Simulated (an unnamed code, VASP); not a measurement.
## Si24H9Cl (Si(100), buckled dimers) in two plane-wave programs

Wanted: the spread between two codes on one cell, functional and k mesh.

Program: the unnamed code. Level of theory: plane waves, with VASP 6.6.1 beside it; single point at PBE and single point at r2SCAN with rVV10. Results are calculated unless marked as measured.

## (1) Set-up

The cell holds 34 atoms: 24 Si, 9 H and 1 Cl. Its edges and angles: a = 7.707 Å, b = 7.707 Å, c = 26.295 Å, α = 90.0°, β = 90.0°, γ = 90.0°. It derives from Si. As first built, before any earlier steps moved the atoms: six layers of Si with buckled dimers on top and H below. Vacuum lies along c.

## (2) VASP: single point, PBE

With cell and atoms fixed, the geometry can't cause a difference; cores, projectors, grids and the points listed under the comparison can.

Lines of VASP's logs that name or quote its potential files are left out.

File INCAR:

```
SYSTEM = Si24H9Cl
PREC = Normal
ENCUT = 300
EDIFF = 1E-05
NELM = 120
ISMEAR = 0
SIGMA = 0.05
LREAL = Auto
ALGO = Fast
GGA = PE
NBANDS = 80
LORBIT = 11
LWAVE = .FALSE.
LCHARG = .FALSE.
KPAR = 4
NCORE = 2
IDIPOL = 3
LDIPOL = .TRUE.
DIPOL = 0.5 0.5 0.428
ISYM = 0
```

File POSCAR:

```
Si24H9Cl
1.0
    7.7074639149      0.0000000000      0.0000000000
    0.0000000000      7.7074639149      0.0000000000
    0.0000000000      0.0000000000     26.2952480000
Si H Cl
24 9 1
Direct
    0.0000000000      0.0000000000      0.3233576700
    0.5000000000      0.0000000000      0.3233576700
    0.0000000000      0.5000000000      0.3233576700
    0.5000000000      0.5000000000      0.3233576700
    0.2500000000      0.0000000000      0.3751731100
    0.7500000000      0.0000000000      0.3751731100
    0.2500000000      0.5000000000      0.3751731100
    0.7500000000      0.5000000000      0.3751731100
    0.2500000390      0.2487870185      0.4240581037
    0.7500000929      0.2512231894      0.4239414827
    0.2499999809      0.7488713105      0.4293502817
    0.7499999265      0.7510182238      0.4293605180
    0.0000768898      0.2504679988      0.4737571241
    0.4999227408      0.2504678858      0.4737570600
    0.0000123035      0.7502222158      0.4828853724
    0.4999875901      0.7502221603      0.4828853867
    0.0149371671      0.0123264299      0.5312076103
    0.4850629363      0.0123265611      0.5312075947
    0.9851128797      0.4879622837      0.5313277006
    0.5148871221      0.4879620954      0.5313276640
    0.2500000071      0.0796709509      0.5872478449
    0.7499999894      0.1269397161      0.5595970766
    0.2499998435      0.3732635626      0.5599456921
    0.7499999033      0.4194120714      0.5872945386
    0.0000000000      0.1430561400      0.2852226400
    0.0000000000      0.8569438600      0.2852226400
    0.5000000000      0.1430561400      0.2852226400
    0.5000000000      0.8569438600      0.2852226400
    0.0000000000      0.6430561400      0.2852226400
    0.0000000000      0.3569438600      0.2852226400
    0.5000000000      0.6430561400      0.2852226400
    0.5000000000      0.3569438600      0.2852226400
    0.2500004929      0.5023194261      0.7344777559
    0.2500016743      0.3812416422      0.7004158451
```

File KPOINTS:

```
Automatic mesh
0
Gamma
3 3 1
0 0 0
```

PAW data sets: Si, H and Cl (PBE family, release 64).

Command:

```console
> mpirun -np 8 vasp_std
```

Numbers of over 12 decimals in the logs are rounded to 6 here.

The log of the run:

```text
[banner, memory and clock lines left out]
running    8 mpi-ranks, on    1 nodes
[...]
LDA part: xc-table for (Slater+PW92), standard interpolation
 POSCAR, INCAR and KPOINTS ok, starting setup
[...]
entering main loop
       N       E                     dE             d eps       ncg     rms          rms(c)
DAV:   1     0.435740740787E+03    0.43574E+03   -0.27532E+04   832   0.662E+02
DAV:   2    -0.106926587420E+03   -0.54267E+03   -0.52029E+03  1112   0.163E+02
DAV:   3    -0.160183466974E+03   -0.53257E+02   -0.52549E+02   912   0.514E+01
DAV:   4    -0.161996017497E+03   -0.18126E+01   -0.18058E+01  1104   0.114E+01
[...]
RMM:  22    -0.156525036631E+03   -0.10195E-04   -0.67363E-07   492   0.241E-03    0.772E-04
RMM:  23    -0.156525047997E+03   -0.11367E-04   -0.70986E-07   468   0.241E-03    0.474E-04
RMM:  24    -0.156525048702E+03   -0.70506E-06   -0.57314E-08   388   0.202E-03
   1 F= -.15652505E+03 E0= -.15652504E+03  d E =-.108944E-04
```

OUTCAR, selected parts (step 2):

```text
  Total       -0.7971483      9.5238594     -3.3448459      0.0000016      0.1347610      0.0000755
  in kB       -0.8176161      9.7683967     -3.4307291      0.0000016      0.1382211      0.0000774
  external PRESSURE =       1.8400172 kB  Pullay stress =       0.0000000 kB

 POSITION                                       TOTAL-FORCE (eV/Angst)
 -----------------------------------------------------------------------------------
      0.00000      0.00000      8.50277         0.002853     -0.155786     -0.346435
      3.85373      0.00000      8.50277        -0.002855     -0.155785     -0.346437
      0.00000      3.85373      8.50277        -0.001386      0.157007     -0.346653
      3.85373      3.85373      8.50277         0.001385      0.157008     -0.346652
      1.92687      0.00000      9.86527        -0.000001     -0.467469     -0.359669
      5.78060      0.00000      9.86527         0.000006     -0.319394     -0.339393
      1.92687      3.85373      9.86527         0.000001      0.300945     -0.336108
      5.78060      3.85373      9.86527         0.000000      0.477626     -0.374589
      1.92687      1.91752     11.15071        -0.000028      0.009478     -0.068661
      5.78060      1.93629     11.14765        -0.000021     -0.004399     -0.009122
      1.92687      5.77190     11.28987        -0.000003      0.002496     -0.017590
      5.78060      5.78845     11.29014         0.000005      0.006127     -0.018306
      0.00059      1.93047     12.45756        -0.017423     -0.015245      0.168046
      3.85314      1.93047     12.45756         0.017474     -0.015238      0.168059
[...]
-----------------------------------------------------------------------------------
    total drift:                                0.000028      0.013058      0.095240

  FREE ENERGIE OF THE ION-ELECTRON SYSTEM (eV)
  ---------------------------------------------------
  free  energy   TOTEN  =      -156.5250487024 eV

  energy  without entropy=     -156.5250378081  energy(sigma->0) =     -156.52504326

[... 3 further parts left out ...]
[key lines of the parts left out:]
E-fermi :  -1.3649
```

The gap is read on the k-mesh alone, so it is an upper bound where the band edges lie off the mesh.

## (3) the unnamed code: single point, PBE

The unnamed code runs on its default PAW (the set named soft_2) files.

The same cell, functional, mesh and smearing now go to the unnamed code, which takes its cutoff from its data sets.

File input.yaml:

```yaml
crystal:
  lattice:
    - [7.7074639149, 0.0, 0.0]
    - [0.0, 7.7074639149, 0.0]
    - [0.0, 0.0, 26.295248]
  atoms:
    - { symbol: Si, position: [0.0, 0.0, 0.32335767] }
    - { symbol: Si, position: [0.5, 0.0, 0.32335767] }
    - { symbol: Si, position: [0.0, 0.5, 0.32335767] }
    - { symbol: Si, position: [0.5, 0.5, 0.32335767] }
    - { symbol: Si, position: [0.25, 0.0, 0.37517311] }
    - { symbol: Si, position: [0.75, 0.0, 0.37517311] }
    - { symbol: Si, position: [0.25, 0.5, 0.37517311] }
    - { symbol: Si, position: [0.75, 0.5, 0.37517311] }
    - { symbol: Si, position: [0.250000039, 0.2487870185, 0.4240581037] }
    - { symbol: Si, position: [0.7500000929, 0.2512231894, 0.4239414827] }
    - { symbol: Si, position: [0.2499999809, 0.7488713105, 0.4293502817] }
    - { symbol: Si, position: [0.7499999265, 0.7510182238, 0.429360518] }
    - { symbol: Si, position: [7.68898e-05, 0.2504679988, 0.4737571241] }
    - { symbol: Si, position: [0.4999227408, 0.2504678858, 0.47375706] }
    - { symbol: Si, position: [1.23035e-05, 0.7502222158, 0.4828853724] }
    - { symbol: Si, position: [0.4999875901, 0.7502221603, 0.4828853867] }
    - { symbol: Si, position: [0.0149371671, 0.0123264299, 0.5312076103] }
    - { symbol: Si, position: [0.4850629363, 0.0123265611, 0.5312075947] }
    - { symbol: Si, position: [0.9851128797, 0.4879622837, 0.5313277006] }
    - { symbol: Si, position: [0.5148871221, 0.4879620954, 0.531327664] }
    - { symbol: Si, position: [0.2500000071, 0.0796709509, 0.5872478449] }
    - { symbol: Si, position: [0.7499999894, 0.1269397161, 0.5595970766] }
    - { symbol: Si, position: [0.2499998435, 0.3732635626, 0.5599456921] }
    - { symbol: Si, position: [0.7499999033, 0.4194120714, 0.5872945386] }
    - { symbol: H, position: [0.0, 0.14305614, 0.28522264] }
    - { symbol: H, position: [0.0, 0.85694386, 0.28522264] }
    - { symbol: H, position: [0.5, 0.14305614, 0.28522264] }
    - { symbol: H, position: [0.5, 0.85694386, 0.28522264] }
    - { symbol: H, position: [0.0, 0.64305614, 0.28522264] }
    - { symbol: H, position: [0.0, 0.35694386, 0.28522264] }
    - { symbol: H, position: [0.5, 0.64305614, 0.28522264] }
    - { symbol: H, position: [0.5, 0.35694386, 0.28522264] }
    - { symbol: H, position: [0.2500004929, 0.5023194261, 0.7344777559] }
    - { symbol: Cl, position: [0.2500016743, 0.3812416422, 0.7004158451] }
hamiltonian:
  xc: pbe
  pseudopotentials: { kind: paw }
kpoints:
  mp_grid: { grid: [3, 3, 1] }
scf:
  occupations: { method: gaussian, width: 0.05 }
  n_extra_bands: 12
efield:
  axis: 3
  dipole_correction: true
  ramp_width: 0.04
output:
  forces: true
  eigenvalues: true
```

Command:

```console
> dft run input.yaml --threads 8 --pin off --max-ram 18432MiB --backend cpu --events-out ev --progress --plain --runs-dir out
```

The log of the run:

```text
Warning: the atoms were moved onto the symmetric positions of the space group found under crystal.symmetry.tolerance 1.0e-5 (fractional; no operation is sought that the atoms, as they stand in a round, miss by more than twice it, and no atom is moved by as much as it), and the run uses the moved positions. Before a round's move an operation carried an atom to 2.51e-5 Å from where it should land, the largest such dist [...]
scf.n_extra_bands = 12 over 56 filled bands (N_el = 112.0): the run solves 68 bands
Engine: dft, aarch64-unknown-linux-gnu
Pseudopotentials: kind: paw
Pseudopotential: Si, paw, valence charge 4, recommended cutoff 420 eV (normal), Si.paw
Pseudopotential: H, paw, valence charge 1, recommended cutoff 420 eV (normal), H.paw
Pseudopotential: Cl, paw, valence charge 7, recommended cutoff 420 eV (normal), Cl.paw
Functional definition: PBE
  parameter kappa = 0.804
  parameter beta = 0.066725
  exchange = pbe_x(kappa = kappa, mu = beta*pi^2/3)
  correlation = pbe_c(beta = beta)
Crystal: 34 atoms, lattice volume = 1562.069 Å³
Basis set: ecut = 420 eV, 30475 PW (Γ), exchange–correlation on 108×108×360 points (8 copies of the dense FFT grid, shifted against one another)
Bands: 68, of which v1, the nominal top of the filled ones, is band 56 counted from 1 (55 counted from 0)
Symmetry: 2 space group operations
Space group: Pm (ITA 6), of the structure as read, at distance tolerance 1.2e-4 Å
k-points: 4 of 9 (time reversal used)
Non-local potential: Si, projectors of the file, l = 0: 2, l = 1: 2, l = 2: 2
Non-local potential: H, projectors of the file, l = 0: 2, l = 1: 1
Non-local potential: Cl, projectors of the file, l = 0: 2, l = 1: 2, l = 2: 2
PAW form: soft (Blöchl's): semilocal exchange-correlation on the pseudo side does not see the compensation charge
PAW one-centre angular grid: Si, 110 points (default); XC on 64 Gauss nodes
PAW one-centre angular grid: H, 110 points (default); XC on 64 Gauss nodes
PAW one-centre angular grid: Cl, 110 points (default); XC on 64 Gauss nodes
Initial density: superposition of atomic densities (neutral atoms: chi_scale 0, normalization atom), corrected by the library's trained network
Initial wavefunctions: pseudopotential atomic-orbital guess
Functional: x = pbe(κ = 0.804, μ = 0.219515), c = pbe(β = 0.066725)
SCF iter   1: F=—  HF=-16476.029083 eV  |F-HF|=—  |Δ(HF+E_count)|=         —  Δρ=2.28e-3  dr2=3.30e-1  ethr=1.77e-3  p=-0.112 e·Å  D=-1.29e-2 V/Å  ΔV_dip=0.34 eV  dr2_dipole=9.01e-2  V_vac-E_F(+/−)=4.93/4.59 eV  ⟨swp⟩=9.0  Hψ=1571  notcnv=0  defer=1
efield: sawtooth ramp at fractional position 0.9899 (placed from the atoms, in the widest stretch of the axis that holds none; the zero of the levels goes with the place), width 0.0400; the density the first Hamiltonian is built on has a dipole p = -0.112 e·Å; the dipole correction subtracts the counter field D = -1.29e-2 V/Å, which shifts the + side's vacuum level by +0.34 eV against the − side's; the planar-averaged density in the ramp window peaks in size at 1.9e-5 e/Å³
preconditioner: auto → Resta (q_TF=auto, 1.759 Å⁻¹)  ε∞=3.1  [insulator: Δε(μ)=0.343 eV  Ē_g=6.835 eV  σ=0.050 eV  W_gap=1.00  n_scr=130 (ndim 8)  ℏωp=9.9 eV  f_vac=0.560  D(μ)=0.00/eV (n_scr^D=0)  ε∞_Penn≈3.1  vacuum switching on, ρ_ref=3.4e-3 e/Å³]
SCF iter   2: F=—  HF=-16475.993432 eV  |F-HF|=—  |Δ(HF+E_count)|=   3.57e-2  Δρ=1.26e-3  dr2=1.59e-1  ethr=2.95e-4  p=0.133 e·Å  D=1.55e-2 V/Å  ΔV_dip=-0.41 eV  dr2_dipole=3.54e-2  V_vac-E_F(+/−)=4.69/5.10 eV  ⟨swp⟩=4.5  Hψ=502  notcnv=0  defer=30
SCF iter   3: F=—  HF=-16475.980155 eV  |F-HF|=—  |Δ(HF+E_count)|=   1.33e-2  Δρ=7.36e-4  dr2=2.39e-2  ethr=1.42e-4  p=0.055 e·Å  D=6.34e-3 V/Å  ΔV_dip=-0.17 eV  dr2_dipole=8.78e-3  V_vac-E_F(+/−)=4.70/4.86 eV  ⟨swp⟩=3.2  Hψ=377  notcnv=0  defer=30
SCF iter   4: F=—  HF=-16475.979503 eV  |F-HF|=—  |Δ(HF+E_count)|=   6.51e-4  Δρ=3.94e-4  dr2=7.66e-3  ethr=2.13e-5  p=0.119 e·Å  D=1.38e-2 V/Å  ΔV_dip=-0.36 eV  dr2_dipole=1.26e-4  V_vac-E_F(+/−)=4.57/4.93 eV  ⟨swp⟩=2.0  Hψ=378  notcnv=0  defer=30
SCF iter   5: F=—  HF=-16475.979326 eV  |F-HF|=—  |Δ(HF+E_count)|=   1.77e-4  Δρ=1.22e-4  dr2=4.95e-4  ethr=6.84e-6  p=0.135 e·Å  D=1.56e-2 V/Å  ΔV_dip=-0.41 eV  dr2_dipole=4.37e-7  V_vac-E_F(+/−)=4.53/4.94 eV  ⟨swp⟩=2.5  Hψ=411  notcnv=0  defer=30
SCF iter   6: F=—  HF=-16475.979461 eV  |F-HF|=—  |Δ(HF+E_count)|=   1.35e-4  Δρ=4.02e-5  dr2=3.99e-5  ethr=4.42e-7  p=0.139 e·Å  D=1.61e-2 V/Å  ΔV_dip=-0.42 eV  dr2_dipole=3.56e-7  V_vac-E_F(+/−)=4.51/4.93 eV  ⟨swp⟩=2.2  Hψ=445  notcnv=0  defer=30
SCF iter   7: F=—  HF=-16475.979713 eV  |F-HF|=—  |Δ(HF+E_count)|=   2.52e-4  Δρ=1.10e-5  dr2=5.56e-6  ethr=3.56e-8  p=0.140 e·Å  D=1.62e-2 V/Å  ΔV_dip=-0.43 eV  dr2_dipole=2.07e-8  V_vac-E_F(+/−)=4.51/4.93 eV  ⟨swp⟩=2.0  Hψ=405  notcnv=0  defer=30
SCF iter   8: F=—  HF=-16475.979714 eV  |F-HF|=—  |Δ(HF+E_count)|=   1.50e-6  Δρ=3.83e-6  dr2=4.41e-7  ethr=4.96e-9  p=0.140 e·Å  D=1.62e-2 V/Å  ΔV_dip=-0.43 eV  dr2_dipole=1.36e-8  V_vac-E_F(+/−)=4.51/4.93 eV  ⟨swp⟩=2.0  Hψ=400  notcnv=0  defer=30
SCF iter   9: F=-16475.979715 eV  HF=-16475.979715 eV  |F-HF|=8.20e-9  |Δ(HF+E_count)|=   3.02e-7  Δρ=1.08e-6  dr2=5.37e-8  ethr=8.93e-11  p=0.140 e·Å  D=1.62e-2 V/Å  ΔV_dip=-0.43 eV  dr2_dipole=3.48e-10  V_vac-E_F(+/−)=4.51/4.93 eV  ⟨swp⟩=18.2  Hψ=1705  notcnv=0
SCF 1 converged in 9 iterations: F = -16475.979715 eV  dr2 = 5.37e-8
  greatest PAW one-centre occupation: 0.909 electrons in one spin orbital (limit 2), on the Cl atom at site 33 (counted from 0), in its partial waves of l = 0
SCF converged after 9 iterations
Free energy (F): -16475.979715 eV
Harris-Foulkes:  -16475.979715 eV  (|F-HF|=8.20e-9)
Internal energy: -16475.979699 eV  (E = F + TS)
E sigma→0 (E₀):  -16475.979707 eV
Entropy (-TS):   -0.000016 eV (-0.000 meV/atom)
Fermi energy:    -1.174277 eV
Dipole field:    D = 0.016230 V/Å  (p = 0.140108 e·Å, saw-weighted, corrected)
Work function:   Φ+ = 4.5074 eV   Φ− = 4.9343 eV
Levels:          The Fermi level and band energies are counted from a zero that moves with the ramp; work functions are not
--- Per-component energies (eV) ---
  E_band       = -688.214723
  E_kinetic    = 1240.317746
  E_local      = -32763.598167  (includes V_loc(G=0)·N_el)
  E_nonlocal   = 666.532485
  E_hartree    = 15781.928935
  E_xc         = -1504.763535
  E_vxc        = -1337.016925  (∫ρ·V_xc dr)
  E_paw        = -12969.425794  (= ΣΔE_a)
  E_vpaw       = -60.802878  (= ΣTr[D̂ρ^β])
  E_aug_tail   = -0.010807  (compensation charges beyond the density's cutoff)
  E_efield     = 0.001137  (sawtooth field / dipole correction)
  E_vefield    = 2.499338  (∫n·V_field dr)
  E_ewald      = 13073.038301
  E_smearing   = -0.000016  (= −TS)
  E_closure    = -0.000000  (closes the sum)
  Σ components = -16475.979715   (vs F -16475.979715, Δ=0.00e0)
--- Forces (eV/Å), atoms counted from 1 ---
  atom   1  Si     0.00284601    -0.15468929    -0.38209761
  atom   2  Si    -0.00284601    -0.15468929    -0.38209761
  atom   3  Si    -0.00130958     0.15669011    -0.38228553
  atom   4  Si     0.00130958     0.15669011    -0.38228553
  atom   5  Si     0.00000000    -0.46642654    -0.36076026
  atom   6  Si     0.00000000    -0.31855383    -0.34087352
  atom   7  Si     0.00000000     0.30079411    -0.33766536
  atom   8  Si     0.00000000     0.47732613    -0.37568871
  atom   9  Si     0.00000000     0.00524736    -0.06685017
  atom  10  Si     0.00000000     0.00064568    -0.00917827
  atom  11  Si     0.00000000    -0.00030971    -0.02449956
  atom  12  Si     0.00000000     0.00915025    -0.02496566
  atom  13  Si    -0.01683045    -0.01377384     0.16663940
  atom  14  Si     0.01683045    -0.01377384     0.16663940
  atom  15  Si    -0.00258982    -0.01339374     0.04175326
  atom  16  Si     0.00258982    -0.01339374     0.04175326
  atom  17  Si    -0.01585261     0.01814304     0.07949749
  atom  18  Si     0.01585261     0.01814304     0.07949749
  atom  19  Si     0.02126319    -0.01506478     0.08510709
  atom  20  Si    -0.02126319    -0.01506478     0.08510709
  atom  21  Si     0.00000000     0.05673329     0.04776840
  atom  22  Si     0.00000000     0.13330355    -0.08014229
  atom  23  Si     0.00000000    -0.10496243    -0.05592351
  atom  24  Si     0.00000000    -0.06297159     0.04802006
  atom  25  H      0.00521239     0.10569916     0.31287571
  atom  26  H     -0.01121483    -0.08645152     0.28156190
  atom  27  H     -0.00521239     0.10569916     0.31287571
  atom  28  H      0.01121483    -0.08645152     0.28156190
  atom  29  H      0.01082537     0.08621299     0.28091749
  atom  30  H     -0.00516363    -0.10561294     0.31283276
  atom  31  H     -0.01082537     0.08621299     0.28091749
  atom  32  H      0.00516363    -0.10561294     0.31283276
  atom  33  H      0.00000000    -0.00760215    -0.04803068
  atom  34  Cl     0.00000000     0.02206025     0.03520091
  max |Σ_I F_I| component: 4.72e-5 eV/Å
--- Band table (eV) ---
  k-point 0: bands = [... 52 lower, -1.8330, -1.7921, -1.5625, -1.5548, -1.0515, -0.2225, -0.1415, -0.0556, ... 8 higher]
  k-point 1: bands = [... 52 lower, -1.8157, -1.6388, -1.5115, -1.4488, -0.9341, -0.2096, 0.3581, 0.5186, ... 8 higher]
  k-point 2: bands = [... 52 lower, -1.9174, -1.8496, -1.7310, -1.3964, -0.4292, -0.2925, 0.3597, 0.5485, ... 8 higher]
  k-point 3: bands = [... 52 lower, -2.2806, -2.2368, -1.6016, -1.3097, -0.2638, -0.0928, 0.6644, 0.8580, ... 8 higher]
```

It took 14 s on 8 threads of Arm Neoverse N1, shared host; peak memory 2.4 GiB; 1.7 min of CPU time.

## (4) Comparison

Known differences besides the PAW data sets themselves: the cutoff is 420 eV in the unnamed code and 300 eV in VASP (PREC = Normal, projectors in real space); VASP leaves aspherical gradient terms in its spheres out (LASPH is not set), the unnamed code keeps them. Total energies have different zeros and are not compared.

Compared:

```
              quantity  unnamed  VASP  difference
gap on the k mesh (eV)   0.258  0.265      -0.007
```

Forces on 10 of the 34 atoms, picked by the larger force of the two programs (eV/Å; atoms numbered as in POSCAR):

```
atom         unnamed x, y, z            VASP x, y, z
 Si1   0.003, -0.155, -0.382   0.003, -0.156, -0.346
 Si2  -0.003, -0.155, -0.382  -0.003, -0.156, -0.346
 Si3   -0.001, 0.157, -0.382   -0.001, 0.157, -0.347
 Si4    0.001, 0.157, -0.382    0.001, 0.157, -0.347
 Si5   0.000, -0.466, -0.361   0.000, -0.467, -0.360
 Si6   0.000, -0.319, -0.341   0.000, -0.319, -0.339
 Si7    0.000, 0.301, -0.338    0.000, 0.301, -0.336
 Si8    0.000, 0.477, -0.376    0.000, 0.478, -0.375
 H25     0.005, 0.106, 0.313     0.005, 0.121, 0.294
 H27    -0.005, 0.106, 0.313    -0.005, 0.121, 0.294
```

The forces differ by 10 meV/Å r.m.s., which is 6.4 % of the r.m.s. force of 0.16 eV/Å (both taken over all components).

[end of part 1 of 2]

[Lines on the potential files, build, host, timing and source positions are cut from VASP's logs without a mark.]

[Logs are printed without paths, hosts, clocks, repeated set-up lines and the standing remarks that a program may print on its own settings, such as how far it seeks lower states.]

[Hosts, paths, dates, database ids (printed as entryN), source tags and the programs' standing remarks are cut or masked in the printed files.]
